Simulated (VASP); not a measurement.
An input for the unnamed code (written as the equivalent of a VASP run, and not itself run):

Unnamed-code input:
```yaml
crystal:
  lattice:
    - [0.0000000, 5.5064479, 5.5064479]
    - [5.5064479, 0.0000000, 5.5064479]
    - [5.5064479, 5.5064479, 0.0000000]
  atoms:
    - { symbol: Cd, position: [0.0000000, 1.0000000, 0.0000000] }
    - { symbol: Cd, position: [0.2500000, 0.2500000, 0.2500000] }
    - { symbol: In, position: [0.6250000, 0.1250000, 0.6250000] }
    - { symbol: In, position: [0.1250000, 0.6250000, 0.6250000] }
    - { symbol: In, position: [0.6250000, 0.6250000, 0.1250000] }
    - { symbol: In, position: [0.6250000, 0.6250000, 0.6250000] }
    - { symbol: S, position: [0.3849167, 0.8452500, 0.3849167] }
    - { symbol: S, position: [0.4047500, 0.8650833, 0.8650833] }
    - { symbol: S, position: [0.3849167, 0.3849167, 0.8452500] }
    - { symbol: S, position: [0.8650833, 0.4047500, 0.8650833] }
    - { symbol: S, position: [0.3849167, 0.3849167, 0.3849167] }
    - { symbol: S, position: [0.8650833, 0.8650833, 0.8650833] }
    - { symbol: S, position: [0.8452500, 0.3849167, 0.3849167] }
    - { symbol: S, position: [0.8650833, 0.8650833, 0.4047500] }
kpoints:
  mp_grid: { grid: [3, 3, 3] }
hamiltonian:
  xc: pbe
  pseudopotentials: { kind: paw }
scf:
  occupations: { method: gaussian, width: 0.05 }
  max_iter: 100
relax:
  max_steps: 60
  f_tol: 0.02
  cell: {}
output: { forces: true, stress: true, eigenvalues: true }
```

Write the VASP files for the same calculation (PBE).

This is not unique; one that fits is 
INCAR:
```
SYSTEM  =  CdIn2S4
PREC  =  Accurate; ENCUT  =  400; LREAL  =  Auto
LASPH  =  .TRUE.
EDIFF  =  1E-6; NELM  =  100; ALGO  =  Normal
LMAXMIX  =  4
ISMEAR  =  0; SIGMA  =  0.05
GGA  =  PE
IBRION  =  2; NSW  =  60; ISIF  =  3
EDIFFG  =  -0.02
LWAVE  =  .FALSE.; LCHARG  =  .FALSE.
```

KPOINTS:
```
Automatic
0
gamma
 3 3 3
```

File POSCAR:
```
CdIn2S4
1
   -0.0000000000     5.5064479130     5.5064479130
    5.5064479130     0.0000000000     5.5064479130
    5.5064479130     5.5064479130     0.0000000000
Cd In S
2 4 8
Direct
  0.0000000000   1.0000000000   0.0000000000
  0.2500000000   0.2500000000   0.2500000000
  0.6250000000   0.1250000000   0.6250000000
  0.1250000000   0.6250000000   0.6250000000
  0.6250000000   0.6250000000   0.1250000000
  0.6250000000   0.6250000000   0.6250000000
  0.3849166643   0.8452500070   0.3849166643
  0.4047499930   0.8650833357   0.8650833357
  0.3849166643   0.3849166643   0.8452500070
  0.8650833357   0.4047499930   0.8650833357
  0.3849166643   0.3849166643   0.3849166643
  0.8650833357   0.8650833357   0.8650833357
  0.8452500070   0.3849166643   0.3849166643
  0.8650833357   0.8650833357   0.4047499930
```

POTCAR, in this order: Cd In_d S (PBE.64 set). Program: vasp_std.

Limits of the translation: each code has its own PAW files, so the cut-off isn't converted (ENCUT is set for VASP's; basis.ecutwfc is left out, and the unnamed code then takes the one that its files recommend); the unnamed code stops its SCF on the density residual and VASP on the energy change (EDIFF).

The compound is CdIn2S4 in the spinel structure. This run relaxes it. Symmetry was kept, so distortions that lower it aren't found. The start is the result of an earlier pass.
